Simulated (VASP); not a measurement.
Li$_{2}$Se (antifluorite): the band gap from VASP (plane waves, PAW) at several levels of theory. Gaps are without spin-orbit coupling. Each level names its cell: its own relaxed one, PBE's, or the starting one. A gap is the smallest over the k-mesh and a band path; hybrids may have named points in place of the path, and GW has the mesh alone. mBJ is a potential without an energy functional, so only the levels count.

```
level                       band gap (eV)
--------------------------  -------------
LDA (own cell)                       2.74
PBE (own cell)                       2.97
PBEsol (own cell)                    2.81
RPBE (own cell)                      3.15
AM05 (own cell)                      2.94
PBE-D3(BJ) (own cell)                2.91
PBE-D4 (own cell)                    2.94
optB88-vdW (own cell)                3.04
rev-vdW-DF2 (own cell)               2.94
revTPSS (own cell)                   3.01
SCAN (own cell)                      3.44
r2SCAN (own cell)                    3.45
r2SCAN+rVV10 (own cell)              3.38
mBJ (TB09) (starting cell)           4.18
PBE0 (starting cell)                 4.50
```

The cell of the LDA (own cell) run:

Space group Fm-3m (No. 225); a = 5.853 Å, b = 5.853 Å, c = 5.853 Å, α = 90.00°, β = 90.00°, γ = 90.00°

```tsv
atom	site	symmetry	x	y	z
Li	8c	-43m	0.2500	0.2500	0.2500
Se	4a	m-3m	0.0000	0.0000	0.0000
```
(The calculation used a cell of 3 atoms; values per cell refer to that cell.)

Only levels that ran to the end are used. Left out are those held back, those with too coarse a band path, GW runs whose mesh misses a band edge, hybrids' fits of cells that aren't cubic and levels without matching references; a question may draw on a part of the rest.

The compound is Li2Se in the antifluorite structure.
